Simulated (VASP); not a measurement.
Calculation: PBE GGA, VASP's PBE PAW potentials (set 64) (plane waves; VASP 6.6.1).

Input for VASP

File KPOINTS:
```
Regular mesh
0
G
  8 8 3
```

File POSCAR:
```
ZnS
24.334870
  0.1529379446   0.0000000000   0.0000000000
 -0.0764689928   0.1324481290   0.0000000000
  0.0000000000   0.0000000000   0.5000000000
Zn S
4 4
Cartesian
  0.0764690419   0.0441493322   0.3749650000
 -0.0000000902   0.0882987968   0.1249650000
  0.0000000000   0.0000000000   0.2500000000
  0.0000000000   0.0000000000   0.0000000000
  0.0764690419   0.0441493322   0.4688650000
 -0.0000000902   0.0882987968   0.2188650000
  0.0000000000   0.0000000000   0.3436700000
  0.0000000000   0.0000000000   0.0936700000
```

### INCAR
```
SYSTEM = ZnS
PREC = Accurate
ENCUT = 300
EDIFF = 1E-6
NELM = 100
ALGO = Normal
LREAL = .FALSE.
LASPH = .TRUE.
ISMEAR = -1
SIGMA = 0.02
GGA = PE
LMAXMIX = 4
LWAVE = .FALSE.
LCHARG = .FALSE.
ISIF = 2
```

POTCAR, in this order: Zn S (PBE.64 set). Program: vasp_std.

Output of the run:

OSZICAR:
```
       N       E                     dE             d eps       ncg     rms          rms(c)
DAV:   1     0.468750895844E+03    0.46875E+03   -0.24761E+04  1720   0.141E+03
DAV:   2     0.251755772269E+02   -0.44358E+03   -0.43157E+03  1817   0.352E+02
DAV:   3    -0.269693571611E+02   -0.52145E+02   -0.51783E+02  1910   0.124E+02
DAV:   4    -0.286893388177E+02   -0.17200E+01   -0.17159E+01  2064   0.232E+01
DAV:   5    -0.287168906949E+02   -0.27552E-01   -0.27534E-01  2005   0.299E+00    0.166E+01
DAV:   6    -0.269351845233E+02    0.17817E+01   -0.39030E+00  2607   0.439E+01    0.125E+01
DAV:   7    -0.271395667215E+02   -0.20438E+00   -0.64804E+00  1893   0.991E+00    0.409E+00
DAV:   8    -0.269957869126E+02    0.14378E+00   -0.45452E-01  2145   0.592E+00    0.158E+00
DAV:   9    -0.269834610225E+02    0.12326E-01   -0.19738E-01  2133   0.314E+00    0.518E-01
DAV:  10    -0.269834745594E+02   -0.13537E-04   -0.52683E-03  1991   0.946E-01    0.402E-01
DAV:  11    -0.269836085042E+02   -0.13394E-03   -0.53639E-04  2461   0.250E-01    0.305E-01
DAV:  12    -0.269839885089E+02   -0.38000E-03   -0.70771E-04  1868   0.269E-01    0.139E-01
DAV:  13    -0.269838894001E+02    0.99109E-04   -0.36047E-04  2208   0.316E-01    0.638E-02
DAV:  14    -0.269838991565E+02   -0.97564E-05   -0.15580E-04  2394   0.108E-01    0.224E-02
DAV:  15    -0.269838999594E+02   -0.80297E-06   -0.24512E-05  2005   0.567E-02    0.190E-02
DAV:  16    -0.269839002874E+02   -0.32801E-06   -0.23294E-06  1378   0.120E-02
   1 F= -.26983900E+02 E0= -.26983900E+02  d E =-.134891E-11
```

### OUTCAR
```
------------------------ aborting loop because EDIFF is reached ----------------------------------------
  FORCE on cell =-STRESS in cart. coord.  units (eV):
  Direction    XX          YY          ZZ          XY          YZ          ZX
  --------------------------------------------------------------------------------------
  Total        7.8132105      7.8132086      7.9186191     -0.0000012      0.0000000      0.0000000
  in kB       85.7673391     85.7673181     86.9244319     -0.0000133      0.0000000      0.0000000
  external PRESSURE =      86.1530297 kB  Pullay stress =       0.0000000 kB
  volume of cell :      145.95
      direct lattice vectors                 reciprocal lattice vectors
     3.721725000  0.000000000  0.000000000     0.268692609  0.155129811  0.000000000
    -1.860863000  3.223108000  0.000000000     0.000000000  0.310259538  0.000000000
     0.000000000  0.000000000 12.167435000     0.000000000  0.000000000  0.082186591
  FREE ENERGIE OF THE ION-ELECTRON SYSTEM (eV)
  ---------------------------------------------------
  free  energy   TOTEN  =       -26.9839002874 eV

  energy  without entropy=      -26.9839002874  energy(sigma->0) =      -26.98390029
```
(Selected blocks of OUTCAR.)

OUTCAR:
```
 val. band max:        2.8839802907   @ k =   0.0000   0.0000   0.0000

 cond. band min:       5.3858432285   @ k =   0.0000   0.0000   0.0000


 Fermi energy:         3.3408639654

 k-point     1 :       0.0000    0.0000    0.0000
  band No.  band energies     occupation
      1     -10.8532      2.00000
      2     -10.3710      2.00000
      3     -10.3602      2.00000
      4      -9.7704      2.00000
      5      -3.7894      2.00000
      6      -3.7849      2.00000
      7      -3.7804      2.00000
      8      -3.7804      2.00000
      9      -3.7649      2.00000
     10      -3.7348      2.00000
     11      -3.7348      2.00000
     12      -3.7083      2.00000
     13      -3.7083      2.00000
     14      -3.6659      2.00000
     15      -3.6659      2.00000
     16      -3.2152      2.00000
     17      -3.2152      2.00000
     18      -3.2049      2.00000
     19      -3.2049      2.00000
     20      -3.1695      2.00000
     21      -3.1695      2.00000
     22      -3.1486      2.00000
     23      -3.1486      2.00000
     24      -3.0461      2.00000
     25      -2.8793      2.00000
     26      -0.1545      2.00000
     27      -0.1272      2.00000
     28       1.8839      2.00000
     29       1.8839      2.00000
     30       2.3433      2.00000
     31       2.3433      2.00000
     32       2.3560      2.00000
     33       2.3560      2.00000
     34       2.8462      2.00000
     35       2.8840      2.00000
     36       2.8840      2.00000
     37       5.3858      0.00000
     38       6.2083      0.00000
     39       6.4772      0.00000
     40       6.7511      0.00000
     41       9.1615      0.00000
     42       9.1616      0.00000
     43       9.3122      0.00000

 k-point     2 :       0.1250    0.0000    0.0000
  band No.  band energies     occupation
      1     -10.7342      2.00000
      2     -10.2717      2.00000
      3     -10.2608      2.00000
      4      -9.7036      2.00000
      5      -3.8109      2.00000
...
```

At this cut-off the stress carries a Pulay error, which pulls relaxed volumes low.

The structure is a computed database's ZnS entry (the 4H polytype) with its cell scaled down. The crystal is thus under compression, and the large positive pressure and the gap aren't those of ZnS at its equilibrium volume. How this polytype stands against other phases isn't given here. The cell was not relaxed at this level.
